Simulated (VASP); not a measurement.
# RaAlGeH (P3m1) in VASP: single point with PBE

Aim: the single point of RaAlGeH with PBE.

Program: VASP 6.6.1. These are calculated values, not measurements. Logs are shortened: lines on timing, memory, paths and dates and some standing lists are left out, and cuts for length are marked.

## (1) The cell of the first run

The structure is trigonal, space group P3m1 (No. 156). The conventional cell has a = 4.422 Å, b = 4.422 Å, c = 5.460 Å, α = 90.00°, β = 90.00°, γ = 120.00°. Within 3.6 Å of Ra (site symmetry 3m) lie 3 H at 2.67 Å and 3 Ge at 3.55 Å and 3 Al at 3.59 Å. Al (site symmetry 3m) has 1 H at 1.73 Å within 2.3 Å. Within 3.4 Å of Ge (site symmetry 3m) lie 3 Al at 2.60 Å and 3 H at 3.37 Å. H (site symmetry 3m) has 1 Al at 1.73 Å within 2.3 Å.

## (2) Single point, PBE

POSCAR

```
RaAlGeH
1.0
    4.4218590631      0.0000000001      0.0000000000
   -2.2109295316      3.8294422805      0.0000000000
    0.0000000000      0.0000000000      5.4601435844
Ra Al Ge H
1 1 1 1
Direct
    0.0000000000      0.0000000000      0.0055821929
    0.6666666667      0.3333333333      0.5427832178
    0.3333333333      0.6666666667      0.4569761183
    0.6666666667      0.3333333333      0.8595584707
```

INCAR.step1

```
PREC = Accurate
ENCUT = 520
EDIFF = 1E-6
ISMEAR = 0
SIGMA = 0.05
LREAL = F
LASPH = T
NELM = 100
ALGO = Normal
ISIF = 2
LWAVE = F
LCHARG = T
GGA = PE
NBANDS = 22
```

KPOINTS.step1

```
regular mesh
0
Gamma
  10 10 6
```

INCAR.step2

```
PREC = Accurate
ENCUT = 520
EDIFF = 1E-6
ISMEAR = -5
SIGMA = 0.05
LREAL = F
LASPH = T
NELM = 100
ALGO = Normal
ISIF = 2
LWAVE = F
LCHARG = F
GGA = PE
LORBIT = 10
NBANDS = 22
NEDOS = 1001
ICHARG = 11
```

KPOINTS.step2

```
regular mesh
0
Gamma
  15 15 9
```

Potentials or basis: VASP PAW PBE potentials, release 64 (Ra_sv, Al, Ge_d, H).

The run is started by

```console
$ cat potpaw_PBE.64/Ra_sv/POTCAR potpaw_PBE.64/Al/POTCAR potpaw_PBE.64/Ge_d/POTCAR potpaw_PBE.64/H/POTCAR > POTCAR
$ cp INCAR.step1 INCAR
$ cp KPOINTS.step1 KPOINTS
$ mpirun -np 1 vasp_std > vasp.out
$ cp INCAR.step2 INCAR
$ cp KPOINTS.step2 KPOINTS
$ mpirun -np 1 vasp_std > vasp.out
```

OUTCAR:

```text
PREC = Accurate
   ENCUT = 520
   EDIFF = 1E-6
   ISMEAR = -5
   LREAL = F
   LASPH = T
   NELM = 100
   ISIF = 2
   GGA = PE
   LORBIT = 10
   ICHARG = 11

 ion  position               nearest neighbor table
   1  0.000  0.000  0.006-
   2  0.667  0.333  0.543-   4 1.73   3 2.60   3 2.60   3 2.60
   3  0.333  0.667  0.457-   2 2.60   2 2.60   2 2.60
   4  0.667  0.333  0.860-   2 1.73

  LATTYP: Found a hexagonal cell.
 ALAT       =     4.4218590631
 C/A-ratio  =     1.2348072398

  Lattice vectors:

 A1 = (   4.4218590631,   0.0000000001,   0.0000000000)
 A2 = (  -2.2109295316,   3.8294422805,   0.0000000000)
 A3 = (   0.0000000000,   0.0000000000,   5.4601435844)

Analysis of symmetry for initial positions (statically):
=====================================================================
 Subroutine PRICEL returns:
 Original cell was already a primitive cell.

 Routine SETGRP: Setting up the symmetry group for a
 hexagonal supercell.

 Subroutine GETGRP returns: Found  6 space group operations
 (whereof  6 operations were pure point group operations)
 out of a pool of 24 trial point group operations.

The static configuration has the point symmetry C_3v.

Analysis of symmetry for dynamics (positions and initial velocities):
=====================================================================
 Subroutine PRICEL returns:
 Original cell was already a primitive cell.

 Routine SETGRP: Setting up the symmetry group for a
 hexagonal supercell.

 Subroutine GETGRP returns: Found  6 space group operations
 (whereof  6 operations were pure point group operations)
 out of a pool of 24 trial point group operations.

The dynamic configuration has the point symmetry C_3v.

 Subroutine INISYM returns: Found  6 space group operations
 (whereof  6 operations are pure point group operations),
 and found     1 'primitive' translations

----------------------------------------------------------------------------------------

                                     Primitive cell

  volume of cell :      92.4580

  direct lattice vectors                    reciprocal lattice vectors
     4.421859063  0.000000000  0.000000000     0.226149225  0.130567316  0.000000000
    -2.210929532  3.829442280  0.000000000    -0.000000000  0.261134632  0.000000000
     0.000000000  0.000000000  5.460143584     0.000000000  0.000000000  0.183145367

[... 98 lines left out ...]
   TEBEG  =    0.0;   TEEND  =   0.0 temperature during run
   PSTRESS=    0.0 pullay stress
   NELECT =      28.0000    total number of electrons
   NUPDOWN=      -1.0000    fix difference up-down
   EMIN   =  10.00;   EMAX   =-10.00  energy-range for DOS
   EFERMI =   0.00;   METHOD = LEGACY
   ISMEAR =    -5;   SIGMA  =   0.05  broadening in eV -4-tet -1-fermi 0-gaus
   EFERMI_NEDOS =   21; number of points for ismear=-14 and -15
   IALGO  =     38    algorithm
   IMIX   =      4    mixing-type and parameters
     AMIX     =   0.40;   BMIX     =  1.00
     AMIX_MAG =   1.60;   BMIX_MAG =  1.00
  volume/ion in A,a.u.               =      23.11       155.98
  Fermi-wavevector in a.u.,A,eV,Ry     =   1.099375  2.077518 16.444359  1.208626
  Thomas-Fermi vector in A             =   2.235769
   LORBIT       =     10    0 simple, 1 ext, 2 COOP (PROOUT), +10 PAW based schemes
   GGA     = PE    functional components
   LHFCALC =     F    Hartree Fock is set to
   AEXX    =    0.0000 exact exchange contribution
   IVDW    =     0    specifies the selected vdW correction
   LEPSILON=     F    determine dielectric tensor
   LRPA    =     F    only Hartree local field effects (RPA)
 non-spin polarized calculation
 Fermi weights with tetrahedron method with Bloechl corrections
  energy-cutoff  :      520.00
  volume of cell :       92.46
 maximum number of plane-waves:      2510
 NGX is ok and might be reduce to    36

 number of electron      27.9999986 magnetization

 Free energy of the ion-electron system (eV)
  ---------------------------------------------------
  ext. energy  EPLUGINS =         0.00000000
  ---------------------------------------------------
  free energy    TOTEN  =       -14.73076387 eV

  energy without entropy =      -14.73076387  energy(sigma->0) =      -14.73076387

 E-fermi :   4.1392     XC(G=0):  -9.3475

 val. band max:        4.1014137477   @ k =   0.0000   0.0000   0.4444
 cond. band min:       4.8622812307   @ k =   0.4667  -0.0000   0.1111
 fundamental gap:      0.7608674830
 Fermi energy:         4.1391515107

 k-point     1 :       0.0000    0.0000    0.0000
  band No.  band energies     occupation
      1     -25.1596      2.00000
      2     -19.1357      2.00000
      3     -19.1357      2.00000
      4     -19.0977      2.00000
      5     -19.0977      2.00000
      6     -19.0930      2.00000
[... 589 lines left out ...]
     21      11.2336      0.00000
     22      11.9590      0.00000

 [... further k-points ...]

------------------------ aborting loop because EDIFF is reached ----------------------------------------

  FORCE on cell =-STRESS in cart. coord.  units (eV):
  Direction    XX          YY          ZZ          XY          YZ          ZX
  --------------------------------------------------------------------------------------
  -------------------------------------------------------------------------------------
  Total       -0.0278104     -0.0278104     -0.0304174     -0.0000000     -0.0000000      0.0000000
  in kB       -0.4819184     -0.4819184     -0.5270947     -0.0000000     -0.0000000      0.0000000
  external PRESSURE =      -0.4969772 kB  Pullay stress =       0.0000000 kB

 VOLUME and BASIS-vectors are now :
 -----------------------------------------------------------------------------
  energy-cutoff  :      520.00
  volume of cell :       92.46
      direct lattice vectors                 reciprocal lattice vectors
     4.421859063  0.000000000  0.000000000     0.226149225  0.130567316  0.000000000
    -2.210929532  3.829442280  0.000000000    -0.000000000  0.261134632  0.000000000
     0.000000000  0.000000000  5.460143584     0.000000000  0.000000000  0.183145367

 POSITION                                       TOTAL-FORCE (eV/Angst)
 -----------------------------------------------------------------------------------
      0.00000      0.00000      0.03048        -0.000000      0.000000      0.000117
      2.21093      1.27648      2.96367        -0.000000      0.000000     -0.007237
     -0.00000      2.55296      2.49516         0.000000     -0.000000     -0.000170
      2.21093      1.27648      4.69331        -0.000000      0.000000      0.007290
 -----------------------------------------------------------------------------------
    total drift:                                0.008855     -0.005113     -0.000546

  FREE ENERGIE OF THE ION-ELECTRON SYSTEM (eV)
  ---------------------------------------------------
  free  energy   TOTEN  =       -14.7307638675 eV

  energy  without entropy=      -14.7307638675  energy(sigma->0) =      -14.73076387

 total charge

# of ion       s       p       d       f       tot
--------------------------------------------------
    1        1.986   5.282   0.221   0.033   7.522
    2        0.412   0.357   0.000   0.000   0.769
    3        1.120   1.270   9.970   0.000  12.360
    4        0.560   0.007   0.000   0.000   0.567
--------------------------------------------------
tot          4.078   6.915  10.192   0.033  21.218
```

OSZICAR.step1:

```text
N       E                     dE             d eps       ncg     rms          rms(c)
[... 14 lines left out ...]
DAV:  15    -0.147308307415E+02    0.27841E-04   -0.48487E-06  3872   0.124E-02    0.483E+00
DAV:  16    -0.147307536028E+02    0.77139E-04   -0.79618E-06  3782   0.136E-02    0.458E+00
DAV:  17    -0.147305694959E+02    0.18411E-03   -0.53578E-05  3798   0.344E-02    0.396E+00
DAV:  18    -0.147302264834E+02    0.34301E-03   -0.36948E-04  4012   0.938E-02    0.224E+00
DAV:  19    -0.147301110521E+02    0.11543E-03   -0.31153E-04  5152   0.782E-02    0.938E-01
DAV:  20    -0.147300866893E+02    0.24363E-04   -0.49834E-05  4204   0.327E-02    0.383E-01
DAV:  21    -0.147300845158E+02    0.21735E-05   -0.27476E-05  5190   0.200E-02    0.533E-02
DAV:  22    -0.147300847714E+02   -0.25561E-06   -0.15462E-06  3260   0.601E-03
   1 F= -.14730085E+02 E0= -.14730085E+02  d E =-.144618E-13
```

Wall time 11 min (1 thread of Intel Xeon Platinum 8259CL at 2.50GHz (Skylake/Cascade Lake), shared host); peak memory 0.66 GiB.

Results:

| Property | Result |
| --- | --- |
| Valence electrons inside the program's atomic spheres | Ra 7.52; Al 0.77; Ge 12.36; H 0.57 |

Caveat: spin-orbit coupling is left out, which moves the levels of the heavy elements.
